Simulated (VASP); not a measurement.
Computed with PBE GGA, VASP's PBE PAW potentials (set 64) (plane waves; VASP).

VASP ran on this input.

KPOINTS:
```
k-points along high-symmetry lines
12
Line-mode
Reciprocal
  0.000000   0.000000   0.000000 ! GAMMA
 -0.500000  -0.500000  -0.500000 ! T

 -0.500000  -0.500000  -0.500000 ! T
 -0.176178  -0.823822  -0.500000 ! H_2

  0.176178  -0.500000  -0.176178 ! H_0
  0.000000  -0.500000   0.000000 ! L

  0.000000  -0.500000   0.000000 ! L
  0.000000   0.000000   0.000000 ! GAMMA

  0.000000   0.000000   0.000000 ! GAMMA
  0.338089  -0.338089   0.000000 ! S_0

  0.000000  -0.661911  -0.338089 ! S_2
  0.000000  -0.500000  -0.500000 ! F

  0.000000  -0.500000  -0.500000 ! F
  0.000000   0.000000   0.000000 ! GAMMA
```

POSCAR:
```
Sm
1
    8.8445034304    -1.8317055694    -0.0086332322
    8.8445034304     1.8317055694    -0.0086332322
    8.4682295872     0.0000000000     3.1415820135
Sm
3
Direct
  0.0000000000   0.0000000000   0.0000000000
  0.2221075236   0.2221075236   0.2221075236
  0.7778924764   0.7778924764   0.7778924764
```

### INCAR
```
SYSTEM  =  Sm
PREC  =  Accurate; ENCUT  =  400; LREAL  =  .FALSE.
LASPH  =  .TRUE.; ICHARG  =  11
EDIFF  =  1E-7; NELM  =  100; ALGO  =  Normal
LMAXMIX  =  6
ISMEAR  =  0; SIGMA  =  0.05
GGA  =  PE
LWAVE  =  .FALSE.; LCHARG  =  .FALSE.; LORBIT  =  11
```

POTCAR, in this order: Sm_3 (PBE.64 set). Program: vasp_std. Read from the step before: CHGCAR.

What VASP printed:

**OSZICAR**
```
       N       E                     dE             d eps       ncg     rms          rms(c)
DAV:   1     0.264413242433E+03    0.26441E+03   -0.13922E+04  3360   0.121E+03
DAV:   2    -0.794292671655E+01   -0.27236E+03   -0.26809E+03  3636   0.365E+02
DAV:   3    -0.145868394417E+02   -0.66439E+01   -0.64653E+01  4320   0.522E+01
DAV:   4    -0.147829585220E+02   -0.19612E+00   -0.18911E+00  4696   0.631E+00
DAV:   5    -0.147905815106E+02   -0.76230E-02   -0.75831E-02  4720   0.905E-01
DAV:   6    -0.147908223840E+02   -0.24087E-03   -0.24061E-03  4816   0.151E-01
DAV:   7    -0.147908339307E+02   -0.11547E-04   -0.11542E-04  4808   0.276E-02
DAV:   8    -0.147908345010E+02   -0.57034E-06   -0.57035E-06  4840   0.562E-03
DAV:   9    -0.147908345337E+02   -0.32708E-07   -0.32788E-07  3616   0.113E-03
   1 F= -.14790835E+02 E0= -.14788853E+02  d E =-.396312E-02
```

**OUTCAR**
```
 val. band max:        3.2146460933   @ k =   0.0000  -0.5589  -0.4411

 cond. band min:       3.2284949121   @ k =   0.0000  -0.6030  -0.3970



 k-point     1 :       0.0000    0.0000    0.0000
  band No.  band energies     occupation
      1     -38.0873      2.00000
      2     -38.0147      2.00000
      3     -38.0143      2.00000
      4     -17.7566      2.00000
      5     -17.7372      2.00000
      6     -17.1774      2.00000
      7     -17.1774      2.00000
      8     -17.1729      2.00000
      9     -17.1729      2.00000
     10     -17.0795      2.00000
     11     -17.0795      2.00000
     12     -17.0538      2.00000
     13      -1.3378      2.00000
     14       0.7149      2.00000
     15       0.7268      2.00000
     16       3.8459      0.00000
     17       3.8891      0.00000
     18       4.4065      0.00000
     19       4.4128      0.00000
     20       4.6500      0.00000

 k-point     2 :      -0.0455   -0.0455   -0.0455
  band No.  band energies     occupation
      1     -38.0871      2.00000
      2     -38.0186      2.00000
      3     -38.0106      2.00000
      4     -17.7827      2.00000
      5     -17.7090      2.00000
      6     -17.1807      2.00000
      7     -17.1807      2.00000
      8     -17.1694      2.00000
      9     -17.1694      2.00000
     10     -17.0798      2.00000
     11     -17.0798      2.00000
     12     -17.0560      2.00000
     13      -1.3311      2.00000
     14       0.6405      2.00000
     15       0.7878      2.00000
     16       3.8110      0.00000
     17       3.9410      0.00000
     18       4.4090      0.00000
     19       4.4269      0.00000
     20       4.6390      0.00000

 k-point     3 :      -0.0909   -0.0909   -0.0909
  band No.  band energies     occupation
      1     -38.0864      2.00000
      2     -38.0229      2.00000
      3     -38.0069      2.00000
      4     -17.8140      2.00000
      5     -17.6711      2.00000
      6     -17.1851      2.00000
...
```

The 4f electrons are frozen in the core of the lanthanide potential, so 4f levels, which can set the real gap, and their magnetism are missing. The density is held fixed in this step, so its total energy and stress have no physical meaning.

The compound is Sm in the sg166 structure. It was relaxed first.
